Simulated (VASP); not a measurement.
**Gap of PbO (Litharge), level by level**

Wanted: bands and gap of PbO (Litharge) from one functional after another. The levels: LDA, PBEsol, PBE, r2SCAN, TB-mBJ, AM05, BLYP, HSE06, HSE03, r2SCANh, B3LYP, PBE0, PBE + SOC, HSE06 + SOC and TB-mBJ + SOC. LASPH is on for some levels and off for others; the table marks which. The start is a cell from a database of measured crystal structures.

Method: LDA; plane waves and PAW (Pb_d, O), in the first sound run; inputs show where later runs differ, in VASP 6.6.1.

## 1. The structure

The structure is tetragonal, space group P4/nmm (No. 129). Conventional cell: a = 3.978 Å, b = 3.978 Å, c = 5.026 Å, α = 90.00°, β = 90.00°, γ = 90.00°. Pb has 4 O at 2.31 Å nearest. Nearest to O lie 4 Pb at 2.31 Å. Farther neighbours and most contacts between anions are not listed.

## 2. Bands with LDA, k 4×4×3

Levels along the symmetry lines show where the bands peak and cross; KPOINTS_OPT computes them in the converged potential. LDA, the lowest rung, knows the local density alone.

The input, INCAR:

```
SYSTEM = PbO
PREC = Accurate
ENCUT = 520
EDIFF = 1E-06
NELM = 100
ISMEAR = 0
SIGMA = 0.02
LREAL = .FALSE.
ALGO = Normal
GGA = CA
NBANDS = 34
LORBIT = 11
LWAVE = .FALSE.
LCHARG = .FALSE.
KPAR = 4
NCORE = 2
```

The input, POSCAR:

```
PbO
1.0
    3.9776877762      0.0000000000      0.0000000000
    0.0000000000      3.9776877762      0.0000000000
    0.0000000000      0.0000000000      5.0259000000
Pb O
2 2
Direct
    0.0000000000      0.5000000000      0.7655000000
    0.5000000000      0.0000000000      0.2345000000
    0.5000000000      0.5000000000      0.0000000000
    0.0000000000      0.0000000000      0.0000000000
```

The input, KPOINTS:

```
Automatic mesh
0
Gamma
4 4 3
0 0 0
```

The input, KPOINTS_OPT:

```
Line mode
16
Line-mode
Reciprocal
  0.00000000   0.00000000   0.00000000 GAMMA
  0.00000000   0.50000000   0.00000000 X

  0.00000000   0.50000000   0.00000000 X
  0.50000000   0.50000000   0.00000000 M

  0.50000000   0.50000000   0.00000000 M
  0.00000000   0.00000000   0.00000000 GAMMA

  0.00000000   0.00000000   0.00000000 GAMMA
  0.00000000   0.00000000   0.50000000 Z

  0.00000000   0.00000000   0.50000000 Z
  0.00000000   0.50000000   0.50000000 R

  0.00000000   0.50000000   0.50000000 R
  0.50000000   0.50000000   0.50000000 A

  0.50000000   0.50000000   0.50000000 A
  0.00000000   0.00000000   0.50000000 Z

  0.00000000   0.50000000   0.00000000 X
  0.00000000   0.50000000   0.50000000 R

  0.50000000   0.50000000   0.00000000 M
  0.50000000   0.50000000   0.50000000 A
```

The projector-augmented-wave data sets are Pb_d and O (PBE family, release 64).

On the command line:

```
$ mpirun -np 8 vasp_std
```

Numbers of over 12 decimals in the logs are rounded to 6 here.

Log:

```text
[banner, memory and clock lines left out]
running    8 mpi-ranks, on    1 nodes
 distrk:  each k-point on    2 cores,    4 groups
 distr:  one band on    2 cores,    1 groups

 POSCAR found type information on POSCAR PbO
 POSCAR found :  2 types and       4 ions
|                                                                             |
|               ----> ADVICE to this user running VASP <----                  |
|                                                                             |
|     You enforced a specific xc type in the INCAR file but a different       |
|     [... a line on the potential file left out ...]
|     I HOPE YOU KNOW WHAT YOU ARE DOING!                                     |
|                                                                             |

 LDA part: xc-table for (Slater(with rela. corr.)+CA(PZ))
 , standard interpolation
 POSCAR, INCAR and KPOINTS ok, starting setup
 FFT: planning ... GRIDC
 FFT: planning ... GRID_SOFT
 FFT: planning ... GRID
 WAVECAR not read
 entering main loop
       N       E                     dE             d eps       ncg     rms          rms(c)
DAV:   1     0.462999329342E+03    0.46300E+03   -0.18925E+04   816   0.140E+03
DAV:   2     0.293646385293E+02   -0.43363E+03   -0.40542E+03   824   0.392E+02
DAV:   3    -0.260946865077E+02   -0.55459E+02   -0.53764E+02   978   0.154E+02
DAV:   4    -0.286114438802E+02   -0.25168E+01   -0.25056E+01  1000   0.339E+01
DAV:   5    -0.286967151261E+02   -0.85271E-01   -0.85240E-01  1072   0.662E+00    0.114E+01
DAV:   6    -0.247940106918E+02    0.39027E+01   -0.18580E+01  1246   0.332E+01    0.537E+00
DAV:   7    -0.245661679080E+02    0.22784E+00   -0.24316E+00  1022   0.939E+00    0.238E+00
DAV:   8    -0.245026647619E+02    0.63503E-01   -0.48899E-01   938   0.363E+00    0.652E-01
DAV:   9    -0.244950985277E+02    0.75662E-02   -0.35869E-02  1302   0.138E+00    0.205E-01
DAV:  10    -0.244957460267E+02   -0.64750E-03   -0.81176E-03  1140   0.810E-01    0.785E-02
DAV:  11    -0.244955177138E+02    0.22831E-03   -0.12985E-03  1452   0.352E-01    0.325E-02
DAV:  12    -0.244955094764E+02    0.82374E-05   -0.17906E-04  1244   0.969E-02    0.957E-03
DAV:  13    -0.244955086023E+02    0.87412E-06   -0.22290E-05  1174   0.339E-02    0.219E-03
DAV:  14    -0.244955085984E+02    0.39254E-08   -0.10355E-06   534   0.931E-03
   1 F= -.24495509E+02 E0= -.24495509E+02  d E =-.136213E-14
 Start KPOINTS_OPT (optional k-point list driver)
k-point batch [1-12\144]
       N       E                     dE             ncg
DAV:   1     0.285442861475E+04   -0.13044E+04      816
DAV:   2    -0.229253728673E+04   -0.51470E+04      840
DAV:   3    -0.295903710196E+04   -0.66650E+03      946
DAV:   4    -0.299291222858E+04   -0.33875E+02     1000
DAV:   5    -0.299410961002E+04   -0.11974E+01     1120
DAV:   6    -0.299415579353E+04   -0.46184E-01     1128
DAV:   7    -0.299415675833E+04   -0.96480E-03     1152
DAV:   8    -0.299415676600E+04   -0.76679E-05     1056
DAV:   9    -0.299415676612E+04   -0.12446E-06      728
[...]
k-point batch [133-144\144]
       N       E                     dE             ncg
DAV:   1     0.262887596848E+04   -0.14544E+05      816
DAV:   2    -0.236334815602E+04   -0.49922E+04      824
DAV:   3    -0.298562140364E+04   -0.62227E+03      996
DAV:   4    -0.301350579617E+04   -0.27884E+02     1024
DAV:   5    -0.301451457451E+04   -0.10088E+01     1128
DAV:   6    -0.301455212994E+04   -0.37555E-01     1074
DAV:   7    -0.301455359085E+04   -0.14609E-02     1188
DAV:   8    -0.301455359943E+04   -0.85724E-05     1018
DAV:   9    -0.301455359957E+04   -0.14085E-06      686
```

The job ended after 33 s (8 MPI ranks of Intel Xeon Platinum 8375C at 2.90GHz (Ice Lake), shared host; peak memory 1.5 GiB).

The logs omit lines about the potential files and the build; timing stands in the text.

Parts of OUTCAR (step 2):

```text
ion  position               nearest neighbor table
   1  0.000  0.500  0.766-   3 2.31   4 2.31   4 2.31   3 2.31   2 3.67   2 3.67   2 3.67   2 3.67
                             2 3.88   2 3.88   2 3.88   2 3.88
   2  0.500  0.000  0.234-   3 2.31   4 2.31   3 2.31   4 2.31   1 3.67   1 3.67   1 3.67   1 3.67
                             1 3.88   1 3.88   1 3.88   1 3.88
   3  0.500  0.500  0.000-   1 2.31   2 2.31   2 2.31   1 2.31
   4  0.000  0.000  0.000-   1 2.31   2 2.31   1 2.31   2 2.31

  LATTYP: Found a simple tetragonal cell.
 ALAT       =     3.9776877762
 C/A-ratio  =     1.2635230020

 Subroutine GETGRP returns: Found 16 space group operations
 (whereof  8 operations were pure point group operations)

The static configuration has the point symmetry D_2d.
 The point group associated with its full space group is D_4h.

 Found     12 irreducible k-points:

   k-points           NKPTS =     12   k-points in BZ     NKDIM =     12   number of bands    NBANDS=     34

   dimension x,y,z NGX =    30 NGY =   30 NGZ =   40
   dimension x,y,z NGXF=    60 NGYF=   60 NGZF=   80

   ENCUT  =  520.0 eV  38.22 Ry    6.18 a.u.   7.40  7.40  9.34*2*pi/ulx,y,z

   NELECT =      40.0000    total number of electrons

 k-points in reciprocal lattice and weights: Automatic mesh
   0.00000000  0.00000000  0.00000000       0.021
   0.25000000  0.00000000  0.00000000       0.083
   0.50000000  0.00000000  0.00000000       0.042
   0.25000000  0.25000000  0.00000000       0.083
   0.50000000  0.25000000  0.00000000       0.083
   0.50000000  0.50000000  0.00000000       0.021
   0.00000000  0.00000000  0.33333333       0.042
   0.25000000  0.00000000  0.33333333       0.167
   0.50000000  0.00000000  0.33333333       0.083
   0.25000000  0.25000000  0.33333333       0.167
   0.50000000  0.25000000  0.33333333       0.167
   0.50000000  0.50000000  0.33333333       0.042

 average (electrostatic) potential at core
       1 -91.2200       2 -91.2200       3 -69.3148       4 -69.3148

 E-fermi :   4.8514

 k-point     1 :       0.0000    0.0000    0.0000
  band No.  band energies     occupation
    ...
     16       0.3959      2.00000
     17       3.0391      2.00000
     18       3.0430      2.00000
     19       3.0430      2.00000
     20       4.7497      2.00000
     21       7.0533      0.00000
     22      10.0281      0.00000
     23      10.4148      0.00000
     24      10.4148      0.00000
     25      11.2576      0.00000
    ...

 k-point     2 :       0.2500    0.0000    0.0000
  band No.  band energies     occupation
    ...
     16       0.7664      2.00000
     17       2.2208      2.00000
     18       2.6331      2.00000
     19       2.7804      2.00000
     20       4.5838      2.00000
     21       8.2468      0.00000
     22       8.2984      0.00000
     23      10.1319      0.00000
     24      10.7298      0.00000
     25      10.9218      0.00000
    ...

 k-point     3 :       0.5000    0.0000    0.0000
  band No.  band energies     occupation
    ...
     16       1.5018      2.00000
     17       1.6798      2.00000
     18       1.6798      2.00000
     19       3.1068      2.00000
     20       3.1068      2.00000
     21       8.0977      0.00000
     22       8.0977      0.00000
     23      11.1940      0.00000
     24      11.1940      0.00000
     25      11.4326      0.00000
    ...

  Total       -0.8542875     -0.8542875     -0.5685963      0.0000000      0.0000000      0.0000000
  in kB      -17.2123190    -17.2123190    -11.4561690      0.0000000      0.0000000      0.0000000
  external PRESSURE =     -15.2936023 kB  Pullay stress =       0.0000000 kB

  energy-cutoff  :      520.00
  volume of cell :       79.52
      direct lattice vectors                 reciprocal lattice vectors
     3.977687776  0.000000000  0.000000000     0.251402336  0.000000000  0.000000000
     0.000000000  3.977687776  0.000000000     0.000000000  0.251402336  0.000000000
     0.000000000  0.000000000  5.025900000     0.000000000  0.000000000  0.198969339

 POSITION                                       TOTAL-FORCE (eV/Angst)
 -----------------------------------------------------------------------------------
      0.00000      1.98884      3.84733         0.000000     -0.000000      0.056687
      1.98884      0.00000      1.17857         0.000000      0.000000     -0.056687
      1.98884      1.98884      0.00000        -0.000000     -0.000000      0.000000
      0.00000      0.00000      0.00000         0.000000      0.000000      0.000000
 -----------------------------------------------------------------------------------
    total drift:                                0.000000      0.000000     -0.000000

  FREE ENERGIE OF THE ION-ELECTRON SYSTEM (eV)
  ---------------------------------------------------
  free  energy   TOTEN  =       -24.4955085984 eV

  energy  without entropy=      -24.4955085984  energy(sigma->0) =      -24.49550860

 total charge
# of ion       s       p       d       tot
------------------------------------------
    1        1.362   0.635   9.882  11.879
    2        1.362   0.635   9.882  11.879
    3        1.566   3.372   0.000   4.938
    4        1.566   3.372   0.000   4.938
--------------------------------------------------
tot          5.856   8.015  19.764  33.635

[... 3 further parts left out ...]
```

Spin-orbit coupling is off here; it can split and shift levels that hold much weight on Pb by tenths of an eV or more. The PAW data sets were made with PBE, though LDA sets exist; this is a small mismatch.

Numbers from this step:

- SCF cycles: 14
- electrons: 40
- bands: 34
- irreducible k-points: 12
- symmetry operations: 16
- free energy (TOTEN): -24.50 eV
- Fermi energy: 4.851 eV
- pressure: -1.529 GPa
- metallic, judged on the points sampled: no
- least gap on mesh and path: 1.200 eV
- least direct gap on mesh and path: 2.205 eV
- valence top at k: 0.1, 0.1, 0
- conduction bottom at k: 0.5, 0.5, 0
- least direct gap at k: 0, 0, 0.2

Electronic bands along the path, in eV, zero at the valence-band top; v1 is the highest filled band, c1 the lowest empty one:

```csv
point,v4,v3,v2,v1,c1,c2,c3,c4
Γ,-1.73,-1.73,-1.73,-0.02,2.28,5.26,5.64,5.64
0.47 of the way,-2.51,-2.09,-1.95,-0.13,3.40,3.62,5.40,5.92
X,-3.09,-3.09,-1.66,-1.66,3.33,3.33,6.42,6.42
0.53 of the way,-2.13,-2.13,-1.44,-1.44,2.39,2.39,5.37,5.37
M,-1.65,-1.65,-1.08,-1.08,1.20,1.20,5.21,5.21
0.53 of the way,-2.85,-2.70,-1.34,-0.36,3.28,3.49,4.67,4.93
Γ,-1.73,-1.73,-1.73,-0.02,2.28,5.26,5.64,5.64
0.53 of the way,-1.75,-1.74,-1.74,-0.40,1.87,4.46,4.46,4.81
Z,-1.77,-1.75,-1.75,-0.93,1.78,3.97,3.97,4.20
0.53 of the way,-2.44,-2.21,-1.16,-0.92,2.25,3.07,4.68,6.63
R,-3.06,-3.06,-0.99,-0.99,3.02,3.02,6.29,6.29
0.47 of the way,-1.89,-1.89,-1.41,-1.41,3.35,3.35,4.66,4.66
A,-2.23,-2.23,-1.09,-1.09,3.45,3.45,4.64,4.64
0.53 of the way,-2.98,-1.55,-1.33,-1.02,2.33,3.61,3.73,6.58
Z,-1.77,-1.75,-1.75,-0.93,1.78,3.97,3.97,4.20
jump to X,-3.09,-3.09,-1.66,-1.66,3.33,3.33,6.42,6.42
0.53 of the way,-3.07,-3.07,-1.25,-1.25,3.15,3.15,6.45,6.45
R,-3.06,-3.06,-0.99,-0.99,3.02,3.02,6.29,6.29
jump to M,-1.65,-1.65,-1.08,-1.08,1.20,1.20,5.21,5.21
0.53 of the way,-1.98,-1.98,-1.09,-1.09,2.12,2.12,5.49,5.49
A,-2.23,-2.23,-1.09,-1.09,3.45,3.45,4.64,4.64
```

Of the projections kept (Pb, O), the largest for each band there, as a share of the weight inside these atoms' spheres; weight between the spheres isn't counted:

```csv
point,v4,v3,v2,v1,c1,c2,c3,c4
Γ,O 0.93,O 0.90,O 0.90,O 0.61,Pb 0.81,Pb 0.94,Pb 0.64,Pb 0.64
X,O 0.81,O 0.81,O 0.61,O 0.61,Pb 0.57,Pb 0.57,Pb 0.56,Pb 0.56
M,Pb 0.57,Pb 0.57,O 0.97,O 0.97,Pb 0.83,Pb 0.83,Pb 0.87,Pb 0.87
Γ,O 0.93,O 0.90,O 0.90,O 0.61,Pb 0.81,Pb 0.94,Pb 0.65,Pb 0.65
Z,O 0.92,O 0.89,O 0.89,O 0.78,Pb 0.91,Pb 0.92,Pb 0.92,Pb 0.87
R,O 0.81,O 0.81,O 0.69,O 0.69,O 0.59,O 0.59,Pb 0.84,Pb 0.84
```

Force by atom:

```csv
atom,x (eV/Å),y (eV/Å),z (eV/Å),size
Pb1,0.0000,0.0000,0.0567,0.0567
Pb2,0.0000,0.0000,-0.0567,0.0567
O3,0.0000,0.0000,0.0000,0.0000
O4,0.0000,0.0000,0.0000,0.0000
```

The gap is 1.20 eV, indirect.

[end of part 1 of 7]

[Lines on the potential files, build, host, timing and source positions are cut from VASP's logs without a mark.]

[Logs are printed without paths, hosts, clocks, repeated set-up lines and the standing remarks that a program may print on its own settings, such as how far it seeks lower states.]

[Hosts, paths, dates, database ids (printed as entryN), source tags and the programs' standing remarks are cut or masked in the printed files.]

[A measured line is paired with the nearest computed mode of its activity, which favours agreement.]

[In band tables of VASP the shares of atoms and orbitals are scaled to a sum of 1 inside the atoms' spheres.]
